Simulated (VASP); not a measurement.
Input:

```xyz
2
Lattice="3.6627 0.0000 0.0000 0.0000 3.6627 0.0000 0.0000 0.0000 3.6627" Properties=species:S:1:pos:R:3 pbc="T T T"
La     0.0000     0.0000     0.0000
Si     1.8313     1.8313     1.8313
```

The numbers are results of PBEsol GGA, VASP's PBE PAW potentials (set 64) (plane waves; VASP 6.6.1), not measurements. Numerical set-up: 400 eV cut-off, 11×11×11 Γ-centred mesh, tetrahedra with Blöchl corrections, potentials La Si.

Tabulate the total density of states (states/eV per cell) against energy (eV; zero at the valence-band maximum or, without a gap, the Fermi level).

| E (eV) | DOS (states/eV) |
|---|---|
| -9.93 | 0.00 |
| -9.39 | 0.00 |
| -8.84 | 0.00 |
| -8.29 | 0.11 |
| -7.74 | 0.28 |
| -7.10 | 1.81 |
| -6.55 | 0.78 |
| -6.01 | 0.07 |
| -5.46 | 0.00 |
| -4.91 | 0.00 |
| -4.36 | 0.00 |
| -3.81 | 0.06 |
| -3.17 | 0.89 |
| -2.62 | 2.46 |
| -2.08 | 1.34 |
| -1.53 | 1.50 |
| -0.98 | 1.52 |
| -0.43 | 0.70 |
| 0.12 | 3.86 |
| 0.66 | 2.99 |
| 1.21 | 1.06 |
The run held only 11 bands, so the table stops at 1.21 eV: higher up, empty states are missing from the calculation, and the density near the top of the table may already be too low.

Within 2 eV below the Fermi level the largest weight inside VASP's projection spheres is La d, then Si p.

The structure was generated: LaSi was put into the CsCl type type (Pm-3m), which need not be its known phase. It was relaxed first, which changed the volume by -30 %. The electron count is odd and the run is not spin-polarised, which forces a metal.
